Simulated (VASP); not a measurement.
# A vacancy on the N site in Ta2N

How easily does a vacancy on the N site form in Ta2N? The host is relaxed first, then a supercell is run with and without the defect. The start is a computed cell from the Materials Project.

Program: VASP 6.6.1. Level of theory: PBEsol; plane waves and PAW (Ta, N), in the first sound run; inputs show where later runs differ. Results are calculated unless marked as measured.

### 1. The host crystal

The structure is trigonal, space group P-3m1 (No. 164). Conventional cell: a = 3.113 Å, b = 3.113 Å, c = 4.870 Å, α = 90.00°, β = 90.00°, γ = 120.00°. Nearest to Ta lie 3 N at 2.18 Å. Nearest to N lie 6 Ta at 2.18 Å. Farther neighbours and most contacts between anions are not listed.

Structure file:

```xyz
3
Lattice="3.1129 0.0000 0.0000 -1.5564 2.6958 0.0000 0.0000 0.0000 4.8698" Properties=species:S:1:pos:R:3 pbc="T T T"
Ta    0.0000    1.7972    1.2404
Ta    1.5564    0.8986    3.6294
N     0.0000    0.0000    0.0000
```

### 2. The host at zero pressure

The later steps need the crystal at this functional's own lattice; a raised cutoff keeps the stress reliable while the cell changes.

The input, INCAR:

```
SYSTEM = Ta2N
PREC = Accurate
ENCUT = 520
EDIFF = 1E-06
NELM = 120
ISMEAR = 0
SIGMA = 0.05
LREAL = .FALSE.
ALGO = Normal
GGA = PS
NBANDS = 13
LASPH = .TRUE.
LORBIT = 11
LWAVE = .FALSE.
LCHARG = .FALSE.
KPAR = 4
IBRION = 2
NSW = 40
ISIF = 3
EDIFFG = -0.02
POTIM = 0.4
```

The input, POSCAR:

```
Ta2N
1.0
    3.1128615060      0.0000000000      0.0000000000
   -1.5564307530      2.6958171426      0.0000000000
    0.0000000000      0.0000000000      4.8698410000
Ta N
2 1
Direct
    0.3333333333      0.6666666667      0.2547110000
    0.6666666667      0.3333333333      0.7452890000
    0.0000000000      0.0000000000      0.0000000000
```

The input, KPOINTS:

```
Automatic mesh
0
Gamma
7 7 4
0 0 0
```

The projector-augmented-wave data sets are Ta and N (PBE family, release 64).

Command:

```console
$ mpirun -np 4 vasp_std
```

The program printed:

```text
[banner, memory and clock lines left out]
running    4 mpi-ranks, on    1 nodes
 distrk:  each k-point on    1 cores,    4 groups
 distr:  one band on    1 cores,    1 groups

 POSCAR found type information on POSCAR TaN
 POSCAR found :  2 types and       3 ions
|                                                                             |
|               ----> ADVICE to this user running VASP <----                  |
|                                                                             |
|     You enforced a specific xc type in the INCAR file but a different       |
|     [... a line on the potential file left out ...]
|     I HOPE YOU KNOW WHAT YOU ARE DOING!                                     |
|                                                                             |

 LDA part: xc-table for (Slater+PW92), standard interpolation
 POSCAR, INCAR and KPOINTS ok, starting setup
 FFT: planning ... GRIDC
 FFT: planning ... GRID_SOFT
 FFT: planning ... GRID
 WAVECAR not read
 entering main loop
       N       E                     dE             d eps       ncg     rms          rms(c)
DAV:   1     0.253658459119E+02    0.25366E+02   -0.63994E+03   728   0.987E+02
DAV:   2    -0.362732854152E+02   -0.61639E+02   -0.56553E+02   975   0.177E+02
DAV:   3    -0.396962310388E+02   -0.34229E+01   -0.32758E+01  1033   0.402E+01
DAV:   4    -0.397543460883E+02   -0.58115E-01   -0.58004E-01   888   0.511E+00
DAV:   5    -0.397553851837E+02   -0.10391E-02   -0.10381E-02  1053   0.547E-01    0.269E+01
DAV:   6    -0.370898363832E+02    0.26655E+01   -0.13751E+01   956   0.235E+01    0.130E+01
DAV:   7    -0.366845523446E+02    0.40528E+00   -0.15305E+00   818   0.905E+00    0.662E+00
DAV:   8    -0.365903036146E+02    0.94249E-01   -0.30583E-01   888   0.384E+00    0.469E-01
DAV:   9    -0.365847710083E+02    0.55326E-02   -0.44413E-02   926   0.126E+00    0.223E-01
DAV:  10    -0.365836074465E+02    0.11636E-02   -0.58036E-03   913   0.530E-01    0.641E-02
DAV:  11    -0.365834988362E+02    0.10861E-03   -0.42529E-04   959   0.152E-01    0.237E-02
DAV:  12    -0.365835015033E+02   -0.26671E-05   -0.45001E-05   894   0.442E-02    0.697E-03
DAV:  13    -0.365835012956E+02    0.20779E-06   -0.13731E-06   683   0.830E-03
   1 F= -.36583501E+02 E0= -.36583054E+02  d E =-.365835E+02
 curvature:   0.00 expect dE= 0.000E+00 dE for cont linesearch  0.000E+00
 trial: gam= 0.00000 g(F)=  0.559E-02 g(S)=  0.243E+00 ort = 0.000E+00 (trialstep = 0.100E+01)
 search vector abs. value=  0.249E+00
 bond charge predicted
       N       E                     dE             d eps       ncg     rms          rms(c)
DAV:   1    -0.366928441896E+02   -0.10934E+00   -0.85665E+00   728   0.253E+01    0.717E+00
DAV:   2    -0.364752888152E+02    0.21756E+00   -0.89530E-01   903   0.678E+00    0.427E+00
DAV:   3    -0.364527147789E+02    0.22574E-01   -0.86742E-02   853   0.235E+00    0.192E+00
DAV:   4    -0.364463104540E+02    0.64043E-02   -0.13335E-02   938   0.783E-01    0.150E-01
DAV:   5    -0.364461804590E+02    0.13000E-03   -0.98679E-04   901   0.216E-01    0.893E-02
DAV:   6    -0.364461798493E+02    0.60964E-06   -0.18121E-04   947   0.108E-01    0.162E-02
DAV:   7    -0.364461744277E+02    0.54216E-05   -0.10798E-05   916   0.270E-02    0.858E-03
DAV:   8    -0.364461747384E+02   -0.31067E-06   -0.60578E-07   459   0.603E-03
   2 F= -.36446175E+02 E0= -.36445630E+02  d E =0.137327E+00
[...]
3 F= -.36626821E+02 E0= -.36626418E+02  d E =-.433201E-01
[...]
4 F= -.36626844E+02 E0= -.36626441E+02  d E =-.433432E-01
[...]
5 F= -.36626830E+02 E0= -.36626427E+02  d E =-.433292E-01
[...]
6 F= -.36627748E+02 E0= -.36627354E+02  d E =-.917822E-03
 trial-energy change:   -0.000918  1 .order   -0.000916   -0.001943    0.000110
 step:   0.8229(harm=  0.8229)  dis= 0.00108  next Energy=   -36.627750 (dE=-0.919E-03)
 bond charge predicted
       N       E                     dE             d eps       ncg     rms          rms(c)
DAV:   1    -0.366277523041E+02   -0.36771E-05   -0.20075E-04   728   0.113E-01    0.672E-03
DAV:   2    -0.366277515478E+02    0.75636E-06   -0.37942E-06  1036   0.130E-02
   7 F= -.36627752E+02 E0= -.36627357E+02  d E =-.921068E-03
 curvature:  -0.42 expect dE=-0.586E-04 dE for cont linesearch -0.619E-07
 trial: gam= 0.00579 g(F)=  0.139E-04 g(S)=  0.124E-03 ort =-0.183E-04 (trialstep = 0.860E+00)
 search vector abs. value=  0.138E-03
 reached required accuracy - stopping structural energy minimisation
```

Elapsed: 10 s, on 4 MPI ranks of Intel Xeon 6975P-C (Granite Rapids), shared host; peak memory 0.66 GiB.

The logs omit lines about the potential files and the build; timing stands in the text.

From OUTCAR (step 2):

```text
ion  position               nearest neighbor table
   1  0.333  0.667  0.255-   3 2.18   3 2.18   3 2.18   2 2.99   2 2.99   2 2.99   2 3.06   2 3.06
                             2 3.06
   2  0.667  0.333  0.745-   3 2.18   3 2.18   3 2.18   1 2.99   1 2.99   1 2.99   1 3.06   1 3.06
                             1 3.06
   3  0.000  0.000  0.000-   1 2.18   2 2.18   1 2.18   2 2.18   2 2.18   1 2.18

  LATTYP: Found a hexagonal cell.
 ALAT       =     3.1128615060
 C/A-ratio  =     1.5644258476

 Subroutine GETGRP returns: Found 12 space group operations
 (whereof 12 operations were pure point group operations)

The static configuration has the point symmetry D_3d.

 Found     28 irreducible k-points:

   k-points           NKPTS =     28   k-points in BZ     NKDIM =     28   number of bands    NBANDS=     13

   dimension x,y,z NGX =    24 NGY =   24 NGZ =   36
   dimension x,y,z NGXF=    48 NGYF=   48 NGZF=   72

   ENCUT  =  520.0 eV  38.22 Ry    6.18 a.u.   5.79  5.79  9.05*2*pi/ulx,y,z

   NELECT =      15.0000    total number of electrons

 k-points in reciprocal lattice and weights: Automatic mesh
   0.00000000  0.00000000  0.00000000       0.005
   0.14285714  0.00000000  0.00000000       0.031
   0.28571429 -0.00000000  0.00000000       0.031
   0.42857143  0.00000000  0.00000000       0.031
   0.14285714  0.14285714  0.00000000       0.031
   0.28571429  0.14285714  0.00000000       0.061
   0.42857143  0.14285714  0.00000000       0.031
   0.28571429  0.28571429  0.00000000       0.031
   0.00000000  0.00000000  0.25000000       0.010
[...]
0.42857143  0.14285714  0.50000000       0.031
   0.28571429  0.28571429  0.50000000       0.031

 average (electrostatic) potential at core
       1 -33.9312       2 -33.9312       3 -63.0357

 E-fermi :   7.9202

 k-point     1 :       0.0000    0.0000    0.0000
  band No.  band energies     occupation
    ...
      4       1.5853      2.00000
      5       2.9921      2.00000
      6       7.2378      2.00000
      7       7.6165      2.00000
      8       7.6165      2.00000
      9       8.0694      0.00002
     10       8.0694      0.00002
     11       8.2042      0.00000
     12       9.1012      0.00000
     13       9.1012      0.00000

 k-point     2 :       0.1429    0.0000    0.0000
  band No.  band energies     occupation
    ...
      4       1.5884      2.00000
      5       3.8888      2.00000
      6       5.8164      2.00000
      7       6.8019      2.00000
      8       7.6944      2.00000
      9       8.0676      0.00003
     10       8.1954      0.00000
     11       9.4020      0.00000
     12      10.1894      0.00000
     13      10.5688      0.00000

 k-point     3 :       0.2857   -0.0000    0.0000
  band No.  band energies     occupation
    ...
      3       0.6908      2.00000
      4       1.4779      2.00000
      5       3.9238      2.00000
      6       5.0396      2.00000
      7       6.0135      2.00000
      8       8.1819      0.00000
      9       9.3815      0.00000
     10       9.7639      0.00000
     11      10.0088      0.00000
     12      11.6118      0.00000
    ...

  Total        0.0578992      0.0578992      0.0544940      0.0000000      0.0000000      0.0000000
  in kB        2.3474307      2.3474307      2.2093698      0.0000000      0.0000000      0.0000000
  external PRESSURE =       2.3014104 kB  Pullay stress =       0.0000000 kB

  energy-cutoff  :      520.00
  volume of cell :       39.52
      direct lattice vectors                 reciprocal lattice vectors
     3.087131647 -0.000000000 -0.000000000     0.323925285  0.187018351  0.000000000
    -1.543565824  2.673534431 -0.000000000     0.000000000  0.374036701  0.000000000
     0.000000000 -0.000000000  4.787949373     0.000000000  0.000000000  0.208857680

 POSITION                                       TOTAL-FORCE (eV/Angst)
 -----------------------------------------------------------------------------------
     -0.00000      1.78236      1.21733        -0.000000      0.000000     -0.013405
      1.54357      0.89118      3.57062         0.000000     -0.000000      0.013405
     -0.00000      0.00000      0.00000         0.000000      0.000000      0.000000
 -----------------------------------------------------------------------------------
    total drift:                                0.000000      0.000000     -0.000000

  FREE ENERGIE OF THE ION-ELECTRON SYSTEM (eV)
  ---------------------------------------------------
  free  energy   TOTEN  =       -36.6277515478 eV

  energy  without entropy=      -36.6269631545  energy(sigma->0) =      -36.62735735

 reached required accuracy - stopping structural energy minimisation

 total charge
# of ion       s       p       d       tot
------------------------------------------
    1        0.593   0.896   3.497   4.987
    2        0.593   0.896   3.497   4.987
    3        1.240   2.506   0.000   3.746
--------------------------------------------------
tot          2.426   4.298   6.995  13.720

[... 3 further parts left out ...]
```

This run has no spin polarisation. Its electron count is odd, so without a moment it is a metal by construction. The k-mesh is coarse for a metal. The PAW data sets were made with PBE, which is usual practice but a small mismatch for other functionals. The data set Ta keeps the semicore shell frozen, which is cheaper and a little less accurate. The run keeps the 12 symmetry operations of its start, so it cannot find a distortion of lower symmetry.

The steps of the relaxation:

```
step  energy less that of the first step (eV)  largest force (eV/Å)  pressure (GPa)  volume (Å³)
   1                                   0.0000                0.2692           -9.75        40.87
   2                                   0.1373                0.7595           24.14        37.07
   3                                  -0.0433                0.0276           -0.14        39.57
   4                                  -0.0433                0.0346            0.07        39.54
   5                                  -0.0433                0.0414            0.28        39.52
   6                                  -0.0442                0.0166            0.24        39.52
   7                                  -0.0443                0.0134            0.23        39.52
```

```
conventional cell, symmetrised  before  after  change
                         a (Å)   3.113  3.087  -0.8 %
                         b (Å)   3.113  3.087  -0.8 %
                         c (Å)   4.870  4.788  -1.7 %
              volume (Å³/atom)   13.62  13.17  -3.3 %
```

Final coordinates:

```
Ta N
1.0
     3.08713    0.00000    0.00000
    -1.54357    2.67353    0.00000
     0.00000    0.00000    4.78795
Ta N
2 1
Direct
  0.33333 0.66667 0.25425
  0.66667 0.33333 0.74575
  0.00000 0.00000 0.00000
```

This step gave:

* electronic cycles: 42
* electrons: 15
* free energy (TOTEN): -36.63 eV
* energy at zero smearing: -36.63 eV
* Fermi energy: 7.920 eV
* labelled metallic, from the levels on this mesh: yes

The run ended after 7 ionic steps, 0.044 eV below its first step, once forces and stress met EDIFFG = -0.02.

(Part 1 of 5 ends here.)

[Lines on the potential files, build, host, timing and source positions are cut from VASP's logs without a mark.]

[Logs are printed without paths, hosts, clocks, repeated set-up lines and the standing remarks that a program may print on its own settings, such as how far it seeks lower states.]

[Hosts, paths, dates, database ids (printed as entryN), source tags and the programs' standing remarks are cut or masked in the printed files.]

[In band tables of VASP the shares of atoms and orbitals are scaled to a sum of 1 inside the atoms' spheres.]

[Runs that stopped without an error message from VASP are left out.]
